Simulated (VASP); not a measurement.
# TiBr2 (fluorite type) (Fm-3m) in VASP: single point with PBE

Aim: the single point of TiBr2 (fluorite type) with PBE.

Program: VASP 6.6.1. These are calculated values, not measurements. Logs are shortened: lines on timing, memory, paths and dates and some standing lists are left out, and cuts for length are marked.

## Step 1: The cell of the first run

It takes space group Fm-3m (No. 225, cubic). The conventional cell has a = 6.579 Å, b = 6.579 Å, c = 6.579 Å, α = 90.00°, β = 90.00°, γ = 90.00°. Within 3.8 Å of Ti (site symmetry m-3m) lie 8 Br at 2.85 Å. Br (site symmetry -43m) has 4 Ti at 2.85 Å and 6 Br at 3.29 Å within 3.8 Å.

## Step 2: Single point, PBE

The input, POSCAR:

```
TiBr2
1.0
    0.0000000000      3.2893114244      3.2893114244
    3.2893114244      0.0000000000      3.2893114244
    3.2893114244      3.2893114244      0.0000000000
Ti Br
1 2
Direct
    0.0000000000      0.0000000000      0.0000000000
    0.2500000000      0.2500000000      0.2500000000
    0.7500000000      0.7500000000      0.7500000000
```

The input, INCAR.step1:

```
PREC = Accurate ; ENCUT = 520
EDIFF = 1E-6 ; ISMEAR = -1
SIGMA = 0.05 ; LREAL = False
LASPH = True ; NELM = 100
ALGO = Normal ; ISIF = 2
LWAVE = False ; LCHARG = True
LMAXMIX = 4 ; GGA = PE
NBANDS = 20
```

The input, KPOINTS.step1:

```
regular mesh
0
Gamma
  12 12 12
```

The input, INCAR.step2:

```
PREC = Accurate ; ENCUT = 520
EDIFF = 1E-6 ; ISMEAR = -5
SIGMA = 0.05 ; LREAL = False
LASPH = True ; NELM = 100
ALGO = Normal ; ISIF = 2
LWAVE = False ; LCHARG = False
LMAXMIX = 4 ; GGA = PE
LORBIT = 10 ; NBANDS = 20
NEDOS = 1001 ; ICHARG = 11
```

The input, KPOINTS.step2:

```
regular mesh
0
Gamma
  18 18 18
```

Potentials or basis: VASP PAW PBE potentials, release 64 (Ti_sv, Br).

Launch:

```console
> cat potpaw_PBE.64/Ti_sv/POTCAR potpaw_PBE.64/Br/POTCAR > POTCAR
> cp INCAR.step1 INCAR
> cp KPOINTS.step1 KPOINTS
> mpirun -np 1 vasp_std > vasp.out
> cp INCAR.step2 INCAR
> cp KPOINTS.step2 KPOINTS
> mpirun -np 1 vasp_std > vasp.out
```

OUTCAR:

```text
PREC = Accurate
   ENCUT = 520
   EDIFF = 1E-6
   ISMEAR = -5
   LREAL = False
   LASPH = True
   NELM = 100
   ISIF = 2
   GGA = PE
   LORBIT = 10
   ICHARG = 11

 ion  position               nearest neighbor table
   1  0.000  0.000  0.000-   3 2.85   3 2.85   3 2.85   2 2.85   2 2.85   2 2.85   3 2.85   2 2.85

   2  0.250  0.250  0.250-   1 2.85   1 2.85   1 2.85   1 2.85
   3  0.750  0.750  0.750-   1 2.85   1 2.85   1 2.85   1 2.85

  LATTYP: Found a face centered cubic cell.
 ALAT       =     6.5786228488

  Lattice vectors:

 A1 = (   0.0000000000,   3.2893114244,   3.2893114244)
 A2 = (   3.2893114244,   0.0000000000,   3.2893114244)
 A3 = (   3.2893114244,   3.2893114244,   0.0000000000)

Analysis of symmetry for initial positions (statically):
=====================================================================
 Subroutine PRICEL returns:
 Original cell was already a primitive cell.

 Routine SETGRP: Setting up the symmetry group for a
 face centered cubic supercell.

 Subroutine GETGRP returns: Found 48 space group operations
 (whereof 48 operations were pure point group operations)
 out of a pool of 48 trial point group operations.

The static configuration has the point symmetry O_h .

Analysis of symmetry for dynamics (positions and initial velocities):
=====================================================================
 Subroutine PRICEL returns:
 Original cell was already a primitive cell.

 Routine SETGRP: Setting up the symmetry group for a
 face centered cubic supercell.

 Subroutine GETGRP returns: Found 48 space group operations
 (whereof 48 operations were pure point group operations)
 out of a pool of 48 trial point group operations.

The dynamic configuration has the point symmetry O_h .

 Subroutine INISYM returns: Found 48 space group operations
 (whereof 48 operations are pure point group operations),
 and found     1 'primitive' translations

----------------------------------------------------------------------------------------

                                     Primitive cell

  volume of cell :      71.1779

  direct lattice vectors                    reciprocal lattice vectors
     0.000000000  3.289311424  3.289311424    -0.152007498  0.152007498  0.152007498
     3.289311424  0.000000000  3.289311424     0.152007498 -0.152007498  0.152007498
     3.289311424  3.289311424  0.000000000     0.152007498  0.152007498 -0.152007498

  length of vectors
     4.651788827  4.651788827  4.651788827     0.263284710  0.263284710  0.263284710

  position of ions in fractional coordinates (direct lattice)
     0.000000000  0.000000000  0.000000000
     0.250000000  0.250000000  0.250000000
     0.750000000  0.750000000  0.750000000

  ion indices of the primitive-cell ions
   primitive index   ion index
                 1           1
                 2           2
                 3           3

----------------------------------------------------------------------------------------

 KPOINTS: regular mesh

Automatic generation of k-mesh.
 Grid dimensions read from file:
 generate k-points for:   18   18   18

 Generating k-lattice:

  Cartesian coordinates                     Fractional coordinates (reciprocal lattice)
    -0.008444861  0.008444861  0.008444861     0.055555556  0.000000000  0.000000000
     0.008444861 -0.008444861  0.008444861     0.000000000  0.055555556  0.000000000
     0.008444861  0.008444861 -0.008444861     0.000000000  0.000000000  0.055555556

  Length of vectors
     0.014626928  0.014626928  0.014626928

  Shift w.r.t. Gamma in fractional coordinates (k-lattice)
     0.000000000  0.000000000  0.000000000

 TETIRR: Found    806 inequivalent tetrahedra from    34992

 Subroutine IBZKPT returns following result:
 ===========================================

 Found    195 irreducible k-points:

 Following reciprocal coordinates:
            Coordinates               Weight
  0.000000  0.000000  0.000000      1.000000
  0.055556  0.000000  0.000000      8.000000
  0.111111  0.000000  0.000000      8.000000
  0.166667  0.000000  0.000000      8.000000
  0.222222  0.000000  0.000000      8.000000
  0.277778  0.000000  0.000000      8.000000
[... 16 lines left out ...]
 -0.277778  0.055556  0.000000     24.000000
 -0.222222  0.055556  0.000000     24.000000
 [... further k-points ...]
   k-points           NKPTS =    195   k-points in BZ     NKDIM =    195   number of bands    NBANDS=     20
   number of dos      NEDOS =   1001   number of ions     NIONS =      3
   total plane-waves  NPLWV =  46656
   dimension x,y,z NGX =    36 NGY =   36 NGZ =   36
   dimension x,y,z NGXF=    72 NGYF=   72 NGZF=   72
   ions per type =               1   2
   NGX,Y,Z   is equivalent  to a cutoff of  12.87, 12.87, 12.87 a.u.
   NGXF,Y,Z  is equivalent  to a cutoff of  25.73, 25.73, 25.73 a.u.
 SYSTEM =  unknown system
   PREC   = accura    normal or accurate (medium, high low for compatibility)
   ISTART =      0    job   : 0-new  1-cont  2-samecut
   ICHARG =     11    charge: 1-file 2-atom 10-const
   ISPIN  =      1    spin polarized calculation?
   LNONCOLLINEAR =      F non collinear calculations
   LSORBIT =      F    spin-orbit coupling
   LASPH  =      T    aspherical Exc in radial PAW
   ENCUT  =  520.0 eV  38.22 Ry    6.18 a.u.   8.65  8.65  8.65*2*pi/ulx,y,z
   NELM   =    100;   NELMIN=  2; NELMDL=  0     # of ELM steps
   EDIFF  = 0.1E-05   stopping-criterion for ELM
   LREAL  =      F    real-space projection
   EDIFFG = 0.1E-04   stopping-criterion for IOM
   NSW    =      0    number of steps for IOM
   IBRION =     -1    ionic relax: 0-MD 1-quasi-New 2-CG
   NFREE  =      0    steps in history (QN), initial steepest desc. (CG)
   ISIF   =      2    stress and relaxation
   ISYM   =      2    0-nonsym 1-usesym 2-fastsym
   POTIM  = 0.5000    time-step for ionic-motion
   TEBEG  =    0.0;   TEEND  =   0.0 temperature during run
   PSTRESS=    0.0 pullay stress
   NELECT =      26.0000    total number of electrons
   NUPDOWN=      -1.0000    fix difference up-down
   EMIN   =  10.00;   EMAX   =-10.00  energy-range for DOS
   EFERMI =   0.00;   METHOD = LEGACY
   ISMEAR =    -5;   SIGMA  =   0.05  broadening in eV -4-tet -1-fermi 0-gaus
   EFERMI_NEDOS =   21; number of points for ismear=-14 and -15
   IALGO  =     38    algorithm
   IMIX   =      4    mixing-type and parameters
     AMIX     =   0.40;   BMIX     =  1.00
     AMIX_MAG =   1.60;   BMIX_MAG =  1.00
  volume/ion in A,a.u.               =      23.73       160.11
  Fermi-wavevector in a.u.,A,eV,Ry     =   1.170265  2.211481 18.633459  1.369521
  Thomas-Fermi vector in A             =   2.306726
   LORBIT       =     10    0 simple, 1 ext, 2 COOP (PROOUT), +10 PAW based schemes
   GGA     = PE    functional components
   LHFCALC =     F    Hartree Fock is set to
   AEXX    =    0.0000 exact exchange contribution
   IVDW    =     0    specifies the selected vdW correction
   LEPSILON=     F    determine dielectric tensor
   LRPA    =     F    only Hartree local field effects (RPA)
 non-spin polarized calculation
 Fermi weights with tetrahedron method with Bloechl corrections
  energy-cutoff  :      520.00
  volume of cell :       71.18
 maximum number of plane-waves:      1936

 number of electron      25.9999991 magnetization

 Free energy of the ion-electron system (eV)
  ---------------------------------------------------
  ext. energy  EPLUGINS =         0.00000000
  ---------------------------------------------------
  free energy    TOTEN  =       -12.67097657 eV

  energy without entropy =      -12.67097657  energy(sigma->0) =      -12.67097657

 E-fermi :   5.6151     XC(G=0):  -9.5633

 val. band max:        5.6184269984   @ k =   0.4444   0.1667   0.0000
 cond. band min:       5.6117356238   @ k =   0.2778   0.0000   0.0000
 fundamental gap:     -0.0066913746
 Fermi energy:         5.6150979267

 k-point     1 :       0.0000    0.0000    0.0000
  band No.  band energies     occupation
      1     -52.2534      2.00000
      2     -28.5346      2.00000
      3     -28.5346      2.00000
      4     -28.5346      2.00000
      5     -11.9648      2.00000
      6     -10.0613      2.00000
[... 12 lines left out ...]
     19       9.0679      0.00000
     20       9.0679      0.00000

 k-point     2 :       0.0556    0.0000    0.0000
  band No.  band energies     occupation
      1     -52.2534      2.00000
      2     -28.5348      2.00000
      3     -28.5346      2.00000
      4     -28.5346      2.00000
      5     -11.9503      2.00000
      6     -10.0779      2.00000
[... 12 lines left out ...]
     19       9.1440      0.00000
     20       9.1451      0.00000

 k-point     3 :       0.1111    0.0000    0.0000
  band No.  band energies     occupation
      1     -52.2534      2.00000
      2     -28.5354      2.00000
      3     -28.5347      2.00000
      4     -28.5347      2.00000
      5     -11.9071      2.00000
      6     -10.1266      2.00000
[... 12 lines left out ...]
     19       9.3424      0.00000
     20       9.3578      0.00000

 k-point     4 :       0.1667    0.0000    0.0000
  band No.  band energies     occupation
      1     -52.2534      2.00000
      2     -28.5363      2.00000
      3     -28.5348      2.00000
      4     -28.5348      2.00000
      5     -11.8370      2.00000
      6     -10.2045      2.00000
[... 429 lines left out ...]
 k-point    23 :      -0.2778    0.0556    0.0000
  band No.  band energies     occupation
      1     -52.2533      2.00000
      2     -28.5389      2.00000
      3     -28.5354      2.00000
      4     -28.5351      2.00000
      5     -11.5751      2.00000
      6     -10.4818      2.00000
[... 12 lines left out ...]
     19      10.1993      0.00000
     20      10.5732      0.00000

 k-point    24 :      -0.2222    0.0556    0.0000
  band No.  band energies     occupation
      1     -52.2533      2.00000
      2     -28.5378      2.00000
      3     -28.5352      2.00000
      4     -28.5350      2.00000
      5     -11.6955      2.00000
      6     -10.3558      2.00000
[... 12 lines left out ...]
     19       9.8486      0.00000
     20      10.0976      0.00000

 [... further k-points ...]
[... 5 lines left out ...]
  --------------------------------------------------------------------------------------
  -------------------------------------------------------------------------------------
  Total       -0.4069931     -0.4069931     -0.4069931      0.0000000     -0.0000000      0.0000000
  in kB       -9.1612060     -9.1612060     -9.1612060      0.0000000     -0.0000000      0.0000000
  external PRESSURE =      -9.1612060 kB  Pullay stress =       0.0000000 kB

 VOLUME and BASIS-vectors are now :
 -----------------------------------------------------------------------------
  energy-cutoff  :      520.00
  volume of cell :       71.18
      direct lattice vectors                 reciprocal lattice vectors
     0.000000000  3.289311424  3.289311424    -0.152007498  0.152007498  0.152007498
     3.289311424  0.000000000  3.289311424     0.152007498 -0.152007498  0.152007498
     3.289311424  3.289311424  0.000000000     0.152007498  0.152007498 -0.152007498

 POSITION                                       TOTAL-FORCE (eV/Angst)
 -----------------------------------------------------------------------------------
      0.00000      0.00000      0.00000        -0.000000      0.000000     -0.000000
      1.64466      1.64466      1.64466         0.000000      0.000000      0.000000
      4.93397      4.93397      4.93397        -0.000000     -0.000000     -0.000000
 -----------------------------------------------------------------------------------
    total drift:                               -0.000000      0.000000      0.000000

  FREE ENERGIE OF THE ION-ELECTRON SYSTEM (eV)
  ---------------------------------------------------
  free  energy   TOTEN  =       -12.6709765699 eV

  energy  without entropy=      -12.6709765699  energy(sigma->0) =      -12.67097657

 total charge

# of ion       s       p       d       tot
------------------------------------------
    1        2.108   6.025   1.914  10.048
    2        1.614   3.243   0.036   4.893
    3        1.614   3.243   0.036   4.893
--------------------------------------------------
tot          5.337  12.511   1.986  19.834
```

Wall time 2.6 min (1 thread of AMD EPYC 9R45 (Zen 5), shared host); peak memory 0.36 GiB.

Results:

- Valence electrons inside the program's atomic spheres: Ti 10.05; Br 4.89

Caveat: semilocal functionals often make such compounds metallic where correlation or magnetic order opens a gap, which also shifts bond lengths.
